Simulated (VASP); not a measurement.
Level of theory: PBEsol GGA, VASP's PBE PAW potentials (set 64) (plane waves; VASP).

Input for VASP

INCAR:
```
SYSTEM=AlPt3
PREC=Accurate; ENCUT=400; LREAL=.FALSE.
LASPH=.TRUE.
EDIFF=1E-7; NELM=100; ALGO=Normal
LMAXMIX=6
ISMEAR=-5
GGA=PS
ISIF=2
LWAVE=.FALSE.; LCHARG=.TRUE.; LORBIT=11
NEDOS=601
```

**KPOINTS**
```
kpoints
0
Gamma
11 11 11
0 0 0
```

**POSCAR**
```
AlPt3
1.0
  3.8720496580   0.0000000000   0.0000000000
  0.0000000000   3.8720496580   0.0000000000
  0.0000000000   0.0000000000   3.8720496580
Pt Al
3 1
Cartesian
  0.0000000000   0.0000000000   0.0000000000
  1.9360248290   1.9360248290   0.0000000000
  1.9360248290   0.0000000000   1.9360248290
  0.0000000000   1.9360248290   1.9360248290
```

POTCAR, in this order: Pt Al (PBE.64 set). Program: vasp_std.

Output of the run:

File OUTCAR:
```
 ion  position               nearest neighbor table
   1  0.000  0.000  0.000-   2 2.74   3 2.74   4 2.74   3 2.74   4 2.74   2 2.74   4 2.74   4 2.74
                             2 2.74   3 2.74   3 2.74   2 2.74
   2  0.500  0.500  0.000-   1 2.74   3 2.74   4 2.74   3 2.74   4 2.74   1 2.74   3 2.74   3 2.74
                             1 2.74   4 2.74   4 2.74   1 2.74
   3  0.500  0.000  0.500-   1 2.74   2 2.74   4 2.74   1 2.74   2 2.74   2 2.74   4 2.74   2 2.74
                             1 2.74   4 2.74   1 2.74   4 2.74
   4  0.000  0.500  0.500-   1 2.74   2 2.74   3 2.74   1 2.74   2 2.74   1 2.74   3 2.74   1 2.74
                             2 2.74   3 2.74   2 2.74   3 2.74
  LATTYP: Found a simple cubic cell.
 ALAT       =     3.8720496580
 Subroutine PRICEL returns:
 Original cell was already a primitive cell.
 Subroutine GETGRP returns: Found 48 space group operations
The static configuration has the point symmetry D_4h.
 The point group associated with its full space group is O_h .
The dynamic configuration has the point symmetry D_4h.
 Subroutine INISYM returns: Found 48 space group operations
 Subroutine IBZKPT returns following result:
 Found     56 irreducible k-points:

 Following reciprocal coordinates:
            Coordinates               Weight
  0.000000  0.000000  0.000000      1.000000
  0.090909  0.000000  0.000000      6.000000
  0.181818  0.000000  0.000000      6.000000
  0.272727  0.000000  0.000000      6.000000
  0.363636  0.000000  0.000000      6.000000
  0.454545  0.000000  0.000000      6.000000
  0.090909  0.090909  0.000000     12.000000
  0.181818  0.090909  0.000000     24.000000
  0.272727  0.090909  0.000000     24.000000
  0.363636  0.090909  0.000000     24.000000
  0.454545  0.090909  0.000000     24.000000
  0.181818  0.181818  0.000000     12.000000
  0.272727  0.181818  0.000000     24.000000
  0.363636  0.181818  0.000000     24.000000
  0.454545  0.181818  0.000000     24.000000
  0.272727  0.272727  0.000000     12.000000
  0.363636  0.272727  0.000000     24.000000
...
```

File OSZICAR:
```
       N       E                     dE             d eps       ncg     rms          rms(c)
DAV:   1     0.146766494622E+03    0.14677E+03   -0.13677E+04  2352   0.122E+03
DAV:   2    -0.232627388968E+02   -0.17003E+03   -0.15982E+03  2496   0.273E+02
DAV:   3    -0.296616141564E+02   -0.63989E+01   -0.61208E+01  2688   0.470E+01
DAV:   4    -0.297480634018E+02   -0.86449E-01   -0.86263E-01  2400   0.583E+00
DAV:   5    -0.297493522987E+02   -0.12889E-02   -0.12897E-02  2616   0.699E-01    0.216E+01
DAV:   6    -0.279799838881E+02    0.17694E+01   -0.59761E+00  2460   0.188E+01    0.973E+00
DAV:   7    -0.278503408525E+02    0.12964E+00   -0.15542E-01  2408   0.263E+00    0.469E+00
DAV:   8    -0.278138693124E+02    0.36472E-01   -0.40728E-02  2480   0.113E+00    0.397E-01
DAV:   9    -0.278138380422E+02    0.31270E-04   -0.26368E-03  2404   0.313E-01    0.172E-01
DAV:  10    -0.278136900946E+02    0.14795E-03   -0.35594E-04  2488   0.149E-01    0.392E-02
DAV:  11    -0.278137060602E+02   -0.15966E-04   -0.11400E-05  2488   0.250E-02    0.248E-02
DAV:  12    -0.278136823407E+02    0.23719E-04   -0.43378E-06  2544   0.152E-02    0.164E-03
DAV:  13    -0.278136838940E+02   -0.15533E-05   -0.13726E-07  1672   0.311E-03    0.124E-03
DAV:  14    -0.278136837905E+02    0.10350E-06   -0.15526E-08  1228   0.891E-04    0.235E-04
DAV:  15    -0.278136836693E+02    0.12124E-06   -0.23032E-09  1172   0.340E-04    0.959E-05
DAV:  16    -0.278136837408E+02   -0.71515E-07   -0.55077E-10  1156   0.161E-04
   1 F= -.27813684E+02 E0= -.27813684E+02  d E =0.000000E+00
```

OUTCAR:
```
------------------------ aborting loop because EDIFF is reached ----------------------------------------
  FORCE on cell =-STRESS in cart. coord.  units (eV):
  Direction    XX          YY          ZZ          XY          YZ          ZX
  --------------------------------------------------------------------------------------
  Total       -0.0224001     -0.0224001     -0.0224001      0.0000000      0.0000000     -0.0000000
  in kB       -0.6182128     -0.6182128     -0.6182128      0.0000000      0.0000000     -0.0000000
  external PRESSURE =      -0.6182128 kB  Pullay stress =       0.0000000 kB
  volume of cell :       58.05
      direct lattice vectors                 reciprocal lattice vectors
     3.872049658  0.000000000  0.000000000     0.258261151  0.000000000  0.000000000
     0.000000000  3.872049658  0.000000000     0.000000000  0.258261151  0.000000000
     0.000000000  0.000000000  3.872049658     0.000000000  0.000000000  0.258261151
  FREE ENERGIE OF THE ION-ELECTRON SYSTEM (eV)
  ---------------------------------------------------
  free  energy   TOTEN  =       -27.8136837408 eV

  energy  without entropy=      -27.8136837408  energy(sigma->0) =      -27.81368374

 total charge

# of ion       s       p       d       tot
------------------------------------------
    1        0.669   0.688   8.087   9.443
    2        0.669   0.688   8.087   9.443
    3        0.669   0.688   8.087   9.443
    4        0.371   0.326   0.000   0.697
--------------------------------------------------
tot          2.377   2.389  24.260  29.027
```
(Selected blocks of OUTCAR.)

For a metal the tetrahedron method with Blöchl corrections gives inexact stress and forces.

The structure was generated: AlPt3 was put into an ordered model structure (Pm-3m), which need not be its known phase. It was relaxed first, which changed the volume by -6 %. The electron count is odd and the run is not spin-polarised, which forces a metal.
